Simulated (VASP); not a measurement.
Method: PBEsol GGA, VASP's PBE PAW potentials (set 64) (plane waves; VASP).

The input files of a VASP run:

**INCAR**
```
LASPH = .TRUE.   ! aspherical one-centre terms
LCHARG = .FALSE.
ALGO = Normal   ! blocked Davidson
NELM = 100
LWAVE = .FALSE.
ISIF = 2
SIGMA = 0.136
LREAL = .FALSE.   ! projection in real space or not
SYSTEM = S
ENCUT = 300   ! plane-wave cut-off (eV)
ISMEAR = -1   ! Fermi-Dirac
PREC = Accurate
EDIFF = 1E-6   ! SCF stop (eV)
GGA = PS
```

**KPOINTS**
```
kpoints
0
gamma
6 6 6
0 0 0
```

**POSCAR**
```
S
6.5302930
  0.8442797283   0.4874452035   0.2226855671
 -0.8442797283   0.4874452035   0.2226855671
  0.0000000000  -0.9748901006   0.2226855671
S
6
direct
  0.2509000000   0.1483000000   0.9173000000
  0.9173000000   0.2509000000   0.1483000000
  0.1483000000   0.9173000000   0.2509000000
  0.7491000000   0.8517000000   0.0827000000
  0.0827000000   0.7491000000   0.8517000000
  0.8517000000   0.0827000000   0.7491000000
```

POTCAR, in this order: S (PBE.64 set). Program: vasp_std.

The resulting files:

### OSZICAR
```
       N       E                     dE             d eps       ncg     rms          rms(c)
DAV:   1     0.168281437716E+03    0.16828E+03   -0.11580E+04  1760   0.895E+02
DAV:   2    -0.130427111368E+02   -0.18132E+03   -0.17839E+03  2422   0.202E+02
DAV:   3    -0.259542269885E+02   -0.12912E+02   -0.12767E+02  2126   0.616E+01
DAV:   4    -0.262368134873E+02   -0.28259E+00   -0.28163E+00  2530   0.995E+00
DAV:   5    -0.262417648633E+02   -0.49514E-02   -0.49479E-02  2270   0.131E+00    0.241E+01
DAV:   6    -0.260464199679E+02    0.19534E+00   -0.11847E-01  2350   0.182E+00    0.145E+01
DAV:   7    -0.259700920185E+02    0.76328E-01   -0.22872E-01  2470   0.251E+00    0.363E-01
DAV:   8    -0.259695740332E+02    0.51799E-03   -0.12263E-02  2210   0.682E-01    0.181E-01
DAV:   9    -0.259696436032E+02   -0.69570E-04   -0.62870E-04  2444   0.136E-01    0.815E-02
DAV:  10    -0.259697033181E+02   -0.59715E-04   -0.67141E-05  2378   0.495E-02    0.161E-02
DAV:  11    -0.259697134508E+02   -0.10133E-04   -0.57837E-06  2262   0.150E-02    0.612E-03
DAV:  12    -0.259697173514E+02   -0.39006E-05   -0.49750E-06  2216   0.133E-02    0.604E-03
DAV:  13    -0.259697173379E+02    0.13502E-07   -0.12115E-07  1558   0.216E-03
   1 F= -.25969717E+02 E0= -.25969257E+02  d E =-.920464E-03
```

OUTCAR:
```
------------------------ aborting loop because EDIFF is reached ----------------------------------------
  FORCE on cell =-STRESS in cart. coord.  units (eV):
  Direction    XX          YY          ZZ          XY          YZ          ZX
  --------------------------------------------------------------------------------------
  Total       -3.2747310     -3.2747307     -1.8470274      0.0000000     -0.0000008      0.0000000
  in kB      -34.2635865    -34.2635827    -19.3254909      0.0000001     -0.0000089      0.0000000
  external PRESSURE =     -29.2842200 kB  Pullay stress =       0.0000000 kB
  volume of cell :      153.13
      direct lattice vectors                 reciprocal lattice vectors
     5.513394000  3.183160000  1.454202000     0.090688240  0.052358883  0.229220767
    -5.513394000  3.183160000  1.454202000    -0.090688240  0.052358883  0.229220767
     0.000000000 -6.366318000  1.454202000     0.000000000 -0.104717766  0.229220839
 POSITION                                       TOTAL-FORCE (eV/Angst)
 -----------------------------------------------------------------------------------
      0.56567     -4.56911      1.91446        -0.084374     -0.332340     -0.447668
      3.67413      2.77444      1.91446         0.330002      0.093100     -0.447668
     -4.23980      1.79467      1.91446        -0.245628      0.239240     -0.447668
     -0.56567      4.56911      2.44815         0.084374      0.332340      0.447668
     -3.67413     -2.77444      2.44815        -0.330002     -0.093100      0.447668
      4.23980     -1.79466      2.44815         0.245628     -0.239240      0.447668
 -----------------------------------------------------------------------------------
    total drift:                               -0.000000      0.000000      0.000000
  FREE ENERGIE OF THE ION-ELECTRON SYSTEM (eV)
  ---------------------------------------------------
  free  energy   TOTEN  =       -25.9697173379 eV

  energy  without entropy=      -25.9687968735  energy(sigma->0) =      -25.96925711
```
(Selected blocks of OUTCAR.)

The structure comes from a measured S entry of the Crystallography Open Database, whose conditions weren't checked. Its cell was then stretched evenly with the fractional coordinates kept, so the S–S bonds are stretched too, and the forces and pressure are not those of the measured crystal. Nothing was relaxed at this level. The stress also holds a Pulay part from the 300 eV cutoff, which the printed zero doesn't count.
